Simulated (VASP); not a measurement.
Level of theory: PBEsol GGA, VASP's PBE PAW potentials (set 64) (plane waves; VASP).

VASP input:

**INCAR**
```
# general
SYSTEM  = ZnSnP2
PREC    = Accurate
ENCUT   = 400
LREAL   = .FALSE.
LASPH   = .TRUE.
NBANDS  = 129

# electronic loop
EDIFF   = 1E-7
NELM    = 100
ALGO    = Normal
LMAXMIX = 4

# smearing
ISMEAR  = 0
SIGMA   = 0.01

# functional
GGA     = PS

# output
LWAVE   = .FALSE.
LCHARG  = .FALSE.
NEDOS   = 1001

# other
LOPTICS = .TRUE.
CSHIFT  = 0.1
```

POSCAR:
```
ZnSnP2
11.2809540
 -0.2491209464   0.2491209464   0.5000000159
  0.2491209464  -0.2491209464   0.5000000159
  0.2491209464   0.2491209464  -0.5000000159
Zn Sn P
2 2 4
Direct
  0.7500000000   0.2500000000   0.5000000000
  0.0000000000   1.0000000000   1.0000000000
  0.2500000000   0.7500000000   0.5000000000
  0.5000000000   0.5000000000   1.0000000000
  0.1010501959   0.1250000000   0.4760501959
  0.6489498041   0.6250000000   0.5239498041
  0.3750000000   0.8989498041   0.0239498041
  0.8750000000   0.3510501959   0.9760501959
```

### KPOINTS
```
Automatic mesh
0
Gamma
13 13 13
0 0 0
```

POTCAR, in this order: Zn Sn_d P (PBE.64 set). Program: vasp_std.

Output

File OSZICAR:
```
       N       E                     dE             d eps       ncg     rms          rms(c)
DAV:   1     0.601653543642E+03    0.60165E+03   -0.18591E+04 59164   0.598E+02
DAV:   2     0.808683042497E+02   -0.52079E+03   -0.44882E+03 50600   0.211E+02
DAV:   3    -0.318577314223E+02   -0.11273E+03   -0.10844E+03 57602   0.760E+01
DAV:   4    -0.375588463108E+02   -0.57011E+01   -0.56759E+01 58656   0.180E+01
DAV:   5    -0.376410590369E+02   -0.82213E-01   -0.82190E-01 61384   0.222E+00    0.105E+01
DAV:   6    -0.363226350062E+02    0.13184E+01   -0.82234E-01 71087   0.127E+01    0.732E+00
DAV:   7    -0.361754714837E+02    0.14716E+00   -0.31026E-01 73216   0.297E+00    0.312E+00
DAV:   8    -0.361515844227E+02    0.23887E-01   -0.66755E-02 65288   0.136E+00    0.808E-01
DAV:   9    -0.361515237693E+02    0.60653E-04   -0.15053E-02 59576   0.322E-01    0.173E-01
DAV:  10    -0.361517618926E+02   -0.23812E-03   -0.76977E-04 60936   0.669E-02    0.866E-02
DAV:  11    -0.361518461627E+02   -0.84270E-04   -0.69353E-05 66672   0.206E-02    0.444E-02
DAV:  12    -0.361518896382E+02   -0.43476E-04   -0.22735E-05 55136   0.133E-02    0.103E-02
DAV:  13    -0.361518905745E+02   -0.93621E-06   -0.25202E-06 64232   0.538E-03    0.554E-03
DAV:  14    -0.361518907567E+02   -0.18225E-06   -0.51380E-07 54008   0.210E-03    0.327E-03
DAV:  15    -0.361518907780E+02   -0.21302E-07   -0.39619E-08 38984   0.113E-03
   1 F= -.36151891E+02 E0= -.36151891E+02  d E =-.164902E-21
 imaginary and real dielectric function
```

**OUTCAR**
```
------------------------ aborting loop because EDIFF is reached ----------------------------------------
  FORCE on cell =-STRESS in cart. coord.  units (eV):
  Direction    XX          YY          ZZ          XY          YZ          ZX
  --------------------------------------------------------------------------------------
  Total        0.0084905      0.0084905     -0.0101238      0.0000000      0.0000000      0.0000000
  in kB        0.0763405      0.0763405     -0.0910262      0.0000000      0.0000000      0.0000000
  external PRESSURE =       0.0205516 kB  Pullay stress =       0.0000000 kB
  volume of cell :      178.19
      direct lattice vectors                 reciprocal lattice vectors
    -2.810321937  2.810321937  5.640477180     0.000000000  0.177915560  0.088644982
     2.810321937 -2.810321937  5.640477180     0.177915560  0.000000000  0.088644982
     2.810321937  2.810321937 -5.640477180     0.177915560  0.177915560  0.000000000
 POSITION                                       TOTAL-FORCE (eV/Angst)
 -----------------------------------------------------------------------------------
     -0.00000      2.81032      2.82024         0.000000     -0.000000     -0.000000
      0.00000      0.00000      0.00000         0.000000     -0.000000      0.000000
      2.81032     -0.00000      2.82024         0.000000     -0.000000     -0.000000
      0.00000      0.00000      5.64048         0.000000     -0.000000      0.000000
      1.40516      1.27055     -1.41012         0.000000     -0.008681      0.000000
      1.40516      1.53977      4.23036         0.000000      0.008681     -0.000000
      1.53977     -1.40516      7.05060         0.008681      0.000000     -0.000000
      1.27055      4.21548      1.41012        -0.008681     -0.000000      0.000000
 -----------------------------------------------------------------------------------
    total drift:                               -0.000007     -0.000007      0.000002
  FREE ENERGIE OF THE ION-ELECTRON SYSTEM (eV)
  ---------------------------------------------------
  free  energy   TOTEN  =       -36.1518907780 eV

  energy  without entropy=      -36.1518907780  energy(sigma->0) =      -36.15189078

 plasma frequency squared (from intraband transitions) (eV^2)
  --------------------------------------------------------------------------------------
       0.000       0.000       0.000
       0.000       0.000       0.000
       0.000       0.000       0.000

 plasma frequency squared (from interband transitions, int dw w eps(2)(w)) (eV^2)
  --------------------------------------------------------------------------------------
     312.966       0.000       0.000       0.000       0.000      -0.000
       0.000      -0.000     312.966       0.000      -0.000      -0.000
       0.000       0.000      -0.000       0.000     312.973       0.000
```
(Selected blocks of OUTCAR.)

OUTCAR:
```
 val. band max:        4.7531540493   @ k =   0.0000   0.0000   0.0000

 cond. band min:       5.5697880621   @ k =   0.0000   0.0000   0.0000


 Fermi energy:         4.8147797567

 k-point     1 :       0.0000    0.0000    0.0000
  band No.  band energies     occupation
      1     -16.7706      2.00000
      2     -16.7706      2.00000
      3     -16.7706      2.00000
      4     -16.7500      2.00000
      5     -16.7384      2.00000
      6     -16.7384      2.00000
      7     -16.7041      2.00000
      8     -16.7007      2.00000
      9     -16.6940      2.00000
     10     -16.6903      2.00000
     11      -7.6971      2.00000
     12      -5.2590      2.00000
     13      -5.2299      2.00000
     14      -5.2299      2.00000
     15      -3.1975      2.00000
     16      -2.1992      2.00000
     17      -2.1992      2.00000
     18      -2.1973      2.00000
     19      -2.1079      2.00000
     20      -2.0813      2.00000
     21      -2.0164      2.00000
     22      -1.9139      2.00000
     23      -1.8550      2.00000
     24      -1.8171      2.00000
     25      -1.8171      2.00000
     26      -1.6422      2.00000
     27      -0.4938      2.00000
     28       1.0497      2.00000
     29       1.0497      2.00000
     30       1.1896      2.00000
     31       1.2439      2.00000
     32       2.1473      2.00000
     33       2.1473      2.00000
     34       4.7404      2.00000
     35       4.7532      2.00000
     36       4.7532      2.00000
     37       5.5698      0.00000
     38       5.9995      0.00000
     39       6.2507      0.00000
     40       8.0335      0.00000
     41       8.0335      0.00000
     42       8.1656      0.00000
     43       9.0622      0.00000
     44       9.0622      0.00000
     45       9.4994      0.00000
     46       9.5730      0.00000
     47      10.3837      0.00000
     48      10.3837      0.00000
     49      10.5760      0.00000
     50      10.6788      0.00000
     51      13.0912      0.00000
...
```

Unless said otherwise, spin-orbit coupling is left out, though it shifts the bands of the heavy elements here.

The structure was generated: ZnSnP2 was put into the chalcopyrite type (I-42d), which need not be its known phase. It was relaxed first.
